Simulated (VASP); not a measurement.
# A VASP study of W (Tungsten) (PBE): structure first, properties next, part 3 of 5

What structure and properties does PBE give W (Tungsten), and how near are they to the measured ones? The start is a cell from a database of measured crystal structures.

VASP 6.6.1, plane waves and PAW; the level of theory is named at each step.

Still holding for the runs below: The k-mesh is coarse for a metal.

So far. Step 5 (Density of states (PBE)): The finer mesh and the other smearing move the Fermi level by -0.02 eV from the 9×9×9 run, a small shift, which tests the Fermi level alone. Of the states within 0.3 eV of the Fermi level, the largest shares in the PAW spheres are W d 78 % and W p 13 %. The rest lies in smaller channels or between the spheres. Step 6 (Volume scan with PBE, volume scale 0.94): The pressure here is 22.28 GPa.

**7. Volume scan with PBE, volume scale 0.96**

Level of this step: PBE; plane waves and PAW (W) (VASP).

Input file INCAR:

```
SYSTEM = W
PREC = Accurate
ENCUT = 400
EDIFF = 1E-06
NELM = 100
ISMEAR = 1
SIGMA = 0.2
LREAL = .FALSE.
ALGO = Normal
GGA = PE
NBANDS = 9
LORBIT = 11
LWAVE = .FALSE.
LCHARG = .FALSE.
KPAR = 2
ISIF = 2
```

Input file POSCAR:

```
W
1.0
   -1.5638811551      1.5638811551      1.5638811551
    1.5638811551     -1.5638811551      1.5638811551
    1.5638811551      1.5638811551     -1.5638811551
W
1
Direct
    0.0000000000      0.0000000000      0.0000000000
```

Input file KPOINTS:

```
Automatic mesh
0
Gamma
9 9 9
0 0 0
```

PAW data sets: W (PBE family, release 64).

Launch:

```bash
$ mpirun -np 2 vasp_std
```

The program printed:

```text
[... set-up lines as in an earlier step ...]
 entering main loop
       N       E                     dE             d eps       ncg     rms          rms(c)
DAV:   1     0.340374302913E+01    0.34037E+01   -0.24984E+03   646   0.452E+02
DAV:   2    -0.133637778899E+02   -0.16768E+02   -0.15951E+02   717   0.113E+02
DAV:   3    -0.136501705263E+02   -0.28639E+00   -0.28565E+00   722   0.120E+01
DAV:   4    -0.136507846784E+02   -0.61415E-03   -0.61411E-03   742   0.607E-01
DAV:   5    -0.136507863476E+02   -0.16692E-05   -0.16696E-05   698   0.261E-02    0.217E+01
DAV:   6    -0.131919428900E+02    0.45884E+00   -0.30171E-01   695   0.358E+00    0.110E+01
DAV:   7    -0.130052366813E+02    0.18671E+00   -0.39733E-01   728   0.395E+00    0.293E-01
DAV:   8    -0.130041344284E+02    0.11023E-02   -0.21495E-03   661   0.365E-01    0.175E-01
DAV:   9    -0.130038152925E+02    0.31914E-03   -0.30617E-04   743   0.808E-02    0.458E-02
DAV:  10    -0.130038172929E+02   -0.20003E-05   -0.20425E-05   723   0.324E-02    0.178E-02
DAV:  11    -0.130038159306E+02    0.13623E-05   -0.39287E-07   430   0.822E-03    0.396E-03
DAV:  12    -0.130038159886E+02   -0.58033E-07   -0.15645E-08   335   0.112E-03
   1 F= -.13003816E+02 E0= -.13002115E+02  d E =-.510372E-02
```

Wall time 2.6 s (2 MPI ranks of AMD EPYC 7R43, shared host); peak memory 0.16 GiB; 3.9 s of CPU time.

Parts of OUTCAR (step 7):

```text
   ENCUT  =  400.0 eV  29.40 Ry    5.42 a.u.   4.42  4.42  4.42*2*pi/ulx,y,z

   NELECT =       6.0000    total number of electrons

 E-fermi :   8.2706

 k-point     1 :       0.0000    0.0000    0.0000
  band No.  band energies     occupation
      1      -1.5990      2.00000
      2       6.9153      2.00000
      3       6.9153      2.00000
      4       6.9153      2.00000
      5      10.5283     -0.00000
      6      10.5283     -0.00000
      7      23.5581      0.00000
      8      23.5581      0.00000
      9      23.5581      0.00000

  Total        1.3418634      1.3418634      1.3418634      0.0000000     -0.0000000     -0.0000000
  in kB      140.5230753    140.5230753    140.5230753      0.0000000     -0.0000000     -0.0000000
  external PRESSURE =     140.5230753 kB  Pullay stress =       0.0000000 kB

 POSITION                                       TOTAL-FORCE (eV/Angst)
 -----------------------------------------------------------------------------------
      0.00000      0.00000      0.00000        -0.000000      0.000000     -0.000000
 -----------------------------------------------------------------------------------
    total drift:                                0.000000     -0.000000      0.000000

  FREE ENERGIE OF THE ION-ELECTRON SYSTEM (eV)
  ---------------------------------------------------
  free  energy   TOTEN  =       -13.0038159886 eV

  energy  without entropy=      -12.9987122711  energy(sigma->0) =      -13.00211475

[... 4 parts as in an earlier step ...]

[... 12 further parts left out ...]
```

Numbers from this step:

```yaml
scf_cycles: 12
free_energy_toten: -13.00 eV
energy_at_zero_smearing: -13.00 eV
fermi_energy: 8.271 eV
pressure: 14.05 GPa
```

The pressure falls from 22.28 to 14.05 GPa.

The run ends at a pressure of 14.05 GPa.

**8. Volume scan with PBE, volume scale 0.98**

INCAR is that of step 7.

Input file POSCAR:

```
W
1.0
   -1.5746668832      1.5746668832      1.5746668832
    1.5746668832     -1.5746668832      1.5746668832
    1.5746668832      1.5746668832     -1.5746668832
W
1
Direct
    0.0000000000      0.0000000000      0.0000000000
```

KPOINTS is that of step 7.

Launch:

```bash
$ mpirun -np 2 vasp_std
```

The program printed:

```text
[... set-up lines as in an earlier step ...]
 entering main loop
       N       E                     dE             d eps       ncg     rms          rms(c)
DAV:   1     0.151488313610E+01    0.15149E+01   -0.25446E+03   654   0.458E+02
DAV:   2    -0.134187050314E+02   -0.14934E+02   -0.14435E+02   738   0.111E+02
DAV:   3    -0.136901933440E+02   -0.27149E+00   -0.27023E+00   703   0.118E+01
DAV:   4    -0.136909122272E+02   -0.71888E-03   -0.71884E-03   758   0.698E-01
[...]
DAV:  10    -0.130243928489E+02   -0.86504E-06   -0.30306E-05   761   0.388E-02    0.169E-02
DAV:  11    -0.130243910850E+02    0.17639E-05   -0.57739E-07   425   0.980E-03    0.467E-03
DAV:  12    -0.130243911616E+02   -0.76649E-07   -0.19580E-08   353   0.138E-03
   1 F= -.13024391E+02 E0= -.13022670E+02  d E =-.516315E-02
```

The job ended after 2.4 s (2 MPI ranks; peak memory 0.17 GiB).

From OUTCAR (step 8):

```text
  Total        0.6468768      0.6468768      0.6468768      0.0000000     -0.0000000      0.0000000
  in kB       66.3599561     66.3599561     66.3599561      0.0000000     -0.0000000      0.0000000
  external PRESSURE =      66.3599561 kB  Pullay stress =       0.0000000 kB

 POSITION                                       TOTAL-FORCE (eV/Angst)
 -----------------------------------------------------------------------------------
      0.00000      0.00000      0.00000        -0.000000      0.000000      0.000000
 -----------------------------------------------------------------------------------
    total drift:                                0.000000     -0.000000      0.000000

  FREE ENERGIE OF THE ION-ELECTRON SYSTEM (eV)
  ---------------------------------------------------
  free  energy   TOTEN  =       -13.0243911616 eV

  energy  without entropy=      -13.0192280091  energy(sigma->0) =      -13.02267011

[... 1 part as in an earlier step ...]

[... 2 further parts left out ...]
[key lines of the parts left out:]
E-fermi :   8.0413
```

The pressure falls from 14.05 to 6.64 GPa.

The run ends at a pressure of 6.64 GPa.

**9. Volume scan with PBE, volume scale 1**

INCAR is that of step 8.

Input file POSCAR:

```
W
1.0
   -1.5853068471      1.5853068471      1.5853068471
    1.5853068471     -1.5853068471      1.5853068471
    1.5853068471      1.5853068471     -1.5853068471
W
1
Direct
    0.0000000000      0.0000000000      0.0000000000
```

KPOINTS is that of step 8.

Launch:

```bash
$ mpirun -np 2 vasp_std
```

The program printed:

```text
[... set-up lines as in an earlier step ...]
 entering main loop
       N       E                     dE             d eps       ncg     rms          rms(c)
DAV:   1     0.368926670169E+01    0.36893E+01   -0.25627E+03   638   0.462E+02
DAV:   2    -0.133657236955E+02   -0.17055E+02   -0.16082E+02   732   0.114E+02
DAV:   3    -0.137163693792E+02   -0.35065E+00   -0.34705E+00   719   0.131E+01
DAV:   4    -0.137172847673E+02   -0.91539E-03   -0.91535E-03   737   0.750E-01
[...]
DAV:  10    -0.130309907457E+02   -0.71627E-06   -0.31581E-05   758   0.397E-02    0.181E-02
DAV:  11    -0.130309886390E+02    0.21067E-05   -0.68393E-07   449   0.104E-02    0.542E-03
DAV:  12    -0.130309887167E+02   -0.77702E-07   -0.20143E-08   349   0.153E-03
   1 F= -.13030989E+02 E0= -.13029160E+02  d E =-.548500E-02
```

Run time: 2.6 s. Hardware: 2 MPI ranks; peak memory 0.17 GiB; 3.9 s of CPU time.

From OUTCAR (step 9):

```text
  Total        0.0006420      0.0006420      0.0006420      0.0000000      0.0000000      0.0000000
  in kB        0.0645426      0.0645426      0.0645426      0.0000000      0.0000000      0.0000000
  external PRESSURE =       0.0645426 kB  Pullay stress =       0.0000000 kB

  FREE ENERGIE OF THE ION-ELECTRON SYSTEM (eV)
  ---------------------------------------------------
  free  energy   TOTEN  =       -13.0309887167 eV

  energy  without entropy=      -13.0255037191  energy(sigma->0) =      -13.02916038

[... 3 parts as in an earlier step ...]

[... 1 further part left out ...]
[key lines of the parts left out:]
E-fermi :   7.8179
```

The pressure falls from 6.64 to 0.01 GPa.

The run ends at a pressure of 0.01 GPa.

**10. Volume scan with PBE, volume scale 1.02**

INCAR is that of step 9.

Input file POSCAR:

```
W
1.0
   -1.5958058739      1.5958058739      1.5958058739
    1.5958058739     -1.5958058739      1.5958058739
    1.5958058739      1.5958058739     -1.5958058739
W
1
Direct
    0.0000000000      0.0000000000      0.0000000000
```

KPOINTS is that of step 9.

Launch:

```bash
$ mpirun -np 2 vasp_std
```

The program printed:

```text
[... set-up lines as in an earlier step ...]
 entering main loop
       N       E                     dE             d eps       ncg     rms          rms(c)
DAV:   1     0.380051184011E+01    0.38005E+01   -0.25095E+03   663   0.462E+02
DAV:   2    -0.133631998815E+02   -0.17164E+02   -0.16422E+02   749   0.115E+02
DAV:   3    -0.137302294884E+02   -0.36703E+00   -0.36631E+00   721   0.127E+01
DAV:   4    -0.137312337752E+02   -0.10043E-02   -0.10043E-02   755   0.801E-01
[...]
DAV:  10    -0.130251368506E+02   -0.25129E-06   -0.32471E-05   762   0.412E-02    0.215E-02
DAV:  11    -0.130251345884E+02    0.22622E-05   -0.80821E-07   434   0.109E-02    0.629E-03
DAV:  12    -0.130251346526E+02   -0.64172E-07   -0.29922E-08   338   0.188E-03
   1 F= -.13025135E+02 E0= -.13023194E+02  d E =-.582328E-02
```

Elapsed: 2.6 s, on 2 MPI ranks; peak memory 0.17 GiB; 3.8 s of CPU time.

Parts of OUTCAR (step 10):

```text
  Total       -0.5997196     -0.5997196     -0.5997196      0.0000000      0.0000000     -0.0000000
  in kB      -59.1096880    -59.1096880    -59.1096880      0.0000000      0.0000000     -0.0000000
  external PRESSURE =     -59.1096880 kB  Pullay stress =       0.0000000 kB

  FREE ENERGIE OF THE ION-ELECTRON SYSTEM (eV)
  ---------------------------------------------------
  free  energy   TOTEN  =       -13.0251346526 eV

  energy  without entropy=      -13.0193113696  energy(sigma->0) =      -13.02319356

[... 2 parts as in an earlier step ...]

[... 2 further parts left out ...]
[key lines of the parts left out:]
E-fermi :   7.5991
```

The pressure falls from 0.01 to -5.91 GPa.

The run ends at a pressure of -5.91 GPa.

**11. Volume scan with PBE, volume scale 1.04**

INCAR is that of step 10.

Input file POSCAR:

```
W
1.0
   -1.6061685401      1.6061685401      1.6061685401
    1.6061685401     -1.6061685401      1.6061685401
    1.6061685401      1.6061685401     -1.6061685401
W
1
Direct
    0.0000000000      0.0000000000      0.0000000000
```

KPOINTS is that of step 10.

Launch:

```bash
$ mpirun -np 2 vasp_std
```

The program printed:

```text
[... set-up lines as in an earlier step ...]
 entering main loop
       N       E                     dE             d eps       ncg     rms          rms(c)
DAV:   1     0.321397730840E+01    0.32140E+01   -0.24376E+03   630   0.445E+02
DAV:   2    -0.133952215941E+02   -0.16609E+02   -0.15884E+02   705   0.113E+02
DAV:   3    -0.137331746828E+02   -0.33795E+00   -0.33753E+00   710   0.131E+01
DAV:   4    -0.137339269017E+02   -0.75222E-03   -0.75219E-03   768   0.713E-01
[...]
DAV:  10    -0.130081342574E+02   -0.11213E-07   -0.32210E-05   716   0.418E-02    0.243E-02
DAV:  11    -0.130081319568E+02    0.23006E-05   -0.88364E-07   504   0.109E-02    0.630E-03
DAV:  12    -0.130081320176E+02   -0.60779E-07   -0.32856E-08   341   0.188E-03
   1 F= -.13008132E+02 E0= -.13006134E+02  d E =-.599517E-02
```

Elapsed: 2.4 s, on 2 MPI ranks; peak memory 0.17 GiB; 3.8 s of CPU time.

From OUTCAR (step 11):

```text
  Total       -1.1598581     -1.1598581     -1.1598581      0.0000000     -0.0000000      0.0000000
  in kB     -112.1197448   -112.1197448   -112.1197448      0.0000000     -0.0000000      0.0000000
  external PRESSURE =    -112.1197448 kB  Pullay stress =       0.0000000 kB

  FREE ENERGIE OF THE ION-ELECTRON SYSTEM (eV)
  ---------------------------------------------------
  free  energy   TOTEN  =       -13.0081320176 eV

  energy  without entropy=      -13.0021368447  energy(sigma->0) =      -13.00613363

[... 2 parts as in an earlier step ...]

[... 2 further parts left out ...]
[key lines of the parts left out:]
E-fermi :   7.3852
```

The pressure falls from -5.91 to -11.21 GPa.

The run ends at a pressure of -11.21 GPa.

**12. Volume scan with PBE, volume scale 1.06**

A prediction first. A parabola through the 6 pressures of evenly scaled cells so far, P = 0.00 -314.4 t +736 t² GPa with t = ln(V/V₁) and V₁ the volume at scale 1, gives -15.82 GPa at t = +0.0583.

INCAR is that of step 11.

Input file POSCAR:

```
W
1.0
   -1.6163991888      1.6163991888      1.6163991888
    1.6163991888     -1.6163991888      1.6163991888
    1.6163991888      1.6163991888     -1.6163991888
W
1
Direct
    0.0000000000      0.0000000000      0.0000000000
```

KPOINTS is that of step 11.

Launch:

```bash
$ mpirun -np 2 vasp_std
```

The program printed:

```text
[... set-up lines as in an earlier step ...]
 entering main loop
       N       E                     dE             d eps       ncg     rms          rms(c)
DAV:   1     0.218591533577E+01    0.21859E+01   -0.25488E+03   638   0.451E+02
DAV:   2    -0.134554132501E+02   -0.15641E+02   -0.14934E+02   752   0.109E+02
DAV:   3    -0.137256856772E+02   -0.27027E+00   -0.26963E+00   710   0.119E+01
DAV:   4    -0.137264133256E+02   -0.72765E-03   -0.72758E-03   793   0.683E-01
[...]
DAV:  10    -0.129811084631E+02    0.52621E-07   -0.30523E-05   714   0.417E-02    0.257E-02
DAV:  11    -0.129811062354E+02    0.22276E-05   -0.81734E-07   423   0.102E-02    0.596E-03
DAV:  12    -0.129811062909E+02   -0.55447E-07   -0.36736E-08   348   0.204E-03
   1 F= -.12981106E+02 E0= -.12979123E+02  d E =-.594879E-02
```

Run time: 2.6 s. Hardware: 2 MPI ranks; peak memory 0.17 GiB; 3.8 s of CPU time.

Parts of OUTCAR (step 12):

```text
  Total       -1.6851430     -1.6851430     -1.6851430     -0.0000000     -0.0000000      0.0000000
  in kB     -159.8238103   -159.8238103   -159.8238103     -0.0000000     -0.0000000      0.0000000
  external PRESSURE =    -159.8238103 kB  Pullay stress =       0.0000000 kB

  FREE ENERGIE OF THE ION-ELECTRON SYSTEM (eV)
  ---------------------------------------------------
  free  energy   TOTEN  =       -12.9811062909 eV

  energy  without entropy=      -12.9751574997  energy(sigma->0) =      -12.97912336

[... 2 parts as in an earlier step ...]

[... 2 further parts left out ...]
[key lines of the parts left out:]
E-fermi :   7.1769
```

The pressure falls from -11.21 to -15.98 GPa. The parabola predicted -15.82 GPa, +0.17 GPa off.

**13. The series together**

Times are for 2 MPI ranks of AMD EPYC 7R43, shared host. The series side by side:

```csv
no.,volume scale,energy above the lowest point (meV/atom),pressure (GPa),time,memory (GiB)
1,0.94,63.31,22.28,2.4 s,0.17
2,0.96,27.05,14.05,2.6 s,0.16
3,0.98,6.49,6.636,2.4 s,0.17
4,1,0,0.006454,2.6 s,0.17
5,1.02,5.97,-5.911,2.6 s,0.17
6,1.04,23.03,-11.21,2.4 s,0.17
7,1.06,50.04,-15.98,2.6 s,0.17
```

**14. Fit for PBE**

This step: Birch-Murnaghan fit, PBE; plane waves and PAW (VASP 6.6.1).

This step runs nothing: it gathers the runs above.

Numbers from this step:

```
pressure derivative of the bulk modulus : 4.783
r.m.s. error of the fit                 : 1.05e-5 eV/atom
minimum inside the sampled range        : yes
bulk modulus                            : 313.3 GPa
equilibrium volume of the fit           : 15.94 Å³/atom
```

The energy above the fitted minimum by volume:

```csv
volume (Å³/atom),energy above the fitted minimum (eV/atom)
14.981,0.0633
15.299,0.0271
15.618,0.00650
15.937,9.3e-6
16.256,0.00598
16.574,0.0230
16.893,0.0500
```

The fitted volume lies +0.01 % from the relaxed one.

(Continued in part 4 of 5.)

[Lines on the potential files, build, host, timing and source positions are cut from VASP's logs without a mark.]

[Logs are printed without paths, hosts, clocks, repeated set-up lines and the standing remarks that a program may print on its own settings, such as how far it seeks lower states.]

[Hosts, paths, dates, database ids (printed as entryN), source tags and the programs' standing remarks are cut or masked in the printed files.]

[A measured line is paired with the nearest computed mode of its activity, which favours agreement.]

[In band tables of VASP the shares of atoms and orbitals are scaled to a sum of 1 inside the atoms' spheres.]
